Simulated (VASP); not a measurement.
Calculation: PBE GGA, VASP's PBE PAW potentials (set 64) (plane waves; VASP).

The input files of a VASP run:

**KPOINTS**
```
K-points
0
G
 9 9 9
```

**POSCAR**
```
AgCl
1
   -0.0000000000     2.5808972373     2.5808972373
    2.5808972373     0.0000000000     2.5808972373
    2.5808972373     2.5808972373     0.0000000000
Ag Cl
1 1
Direct
  1.0000000000   1.0000000000   1.0000000000
  0.5000000000   0.5000000000   0.5000000000
```

### INCAR
```
# general
SYSTEM =AgCl
PREC   =Accurate
ENCUT  =500
LREAL  =.FALSE.
LASPH  =.TRUE.

# electronic loop
EDIFF  =1E-6
NELM   =100
ALGO   =Normal
LMAXMIX=4

# smearing
ISMEAR =0
SIGMA  =0.05

# functional
GGA    =PE

# ions
IBRION =2
NSW    =40
ISIF   =3
EDIFFG =-0.02
PSTRESS=200

# output
LWAVE  =.FALSE.
LCHARG =.FALSE.
```

POTCAR, in this order: Ag Cl (PBE.64 set). Program: vasp_std.

Output of the run:

OSZICAR:
```
       N       E                     dE             d eps       ncg     rms          rms(c)
DAV:   1     0.105028586525E+03    0.10503E+03   -0.89841E+03   926   0.125E+03
DAV:   2    -0.125176792784E+01   -0.10628E+03   -0.10059E+03  1085   0.264E+02
DAV:   3    -0.507388943151E+01   -0.38221E+01   -0.38099E+01  1060   0.545E+01
DAV:   4    -0.510320114977E+01   -0.29312E-01   -0.29308E-01  1060   0.527E+00
DAV:   5    -0.510357123980E+01   -0.37009E-03   -0.37009E-03  1055   0.589E-01    0.118E+01
DAV:   6    -0.493530654347E+01    0.16826E+00   -0.32930E-01   980   0.845E+00    0.753E+00
DAV:   7    -0.492921117210E+01    0.60954E-02   -0.11790E-01   940   0.279E+00    0.246E+00
DAV:   8    -0.492776611308E+01    0.14451E-02   -0.46154E-03   970   0.872E-01    0.341E-01
DAV:   9    -0.492770595445E+01    0.60159E-04   -0.12398E-03  1010   0.358E-01    0.440E-02
DAV:  10    -0.492772826795E+01   -0.22313E-04   -0.17513E-05   993   0.520E-02    0.178E-02
DAV:  11    -0.492773873142E+01   -0.10463E-04   -0.89985E-06   950   0.291E-02    0.729E-03
DAV:  12    -0.492773908120E+01   -0.34979E-06   -0.72867E-07   710   0.852E-03
   1 F= -.63572096E+00 E0= -.63572096E+00  d E =-.635721E+00
```

**OUTCAR**
```
------------------------ aborting loop because EDIFF is reached ----------------------------------------
  FORCE on cell =-STRESS in cart. coord.  units (eV):
  Direction    XX          YY          ZZ          XY          YZ          ZX
  --------------------------------------------------------------------------------------
  Total        4.3121512      4.3121512      4.3121512      0.0000000     -0.0000000      0.0000000
  in kB      200.9381650    200.9381650    200.9381650      0.0000000     -0.0000000      0.0000000
  external PRESSURE =       0.9381650 kB  Pullay stress =     200.0000000 kB
  volume of cell :       34.38
      direct lattice vectors                 reciprocal lattice vectors
     0.000000000  2.580897237  2.580897237    -0.193731076  0.193731076  0.193731076
     2.580897237  0.000000000  2.580897237     0.193731076 -0.193731076  0.193731076
     2.580897237  2.580897237  0.000000000     0.193731076  0.193731076 -0.193731076
  FREE ENERGIE OF THE ION-ELECTRON SYSTEM (eV)
  ---------------------------------------------------
  free  energy   TOTEN  =        -4.9277390812 eV

  energy  without entropy=       -4.9277390812  energy(sigma->0) =       -4.92773908
  enthalpy is  TOTEN    =        -0.6357209579 eV   P V=        4.2920181233

 reached required accuracy - stopping structural energy minimisation
```
(Selected blocks of OUTCAR.)

The compound is AgCl in the rock salt structure. It was relaxed first under an external pressure of 20 GPa.
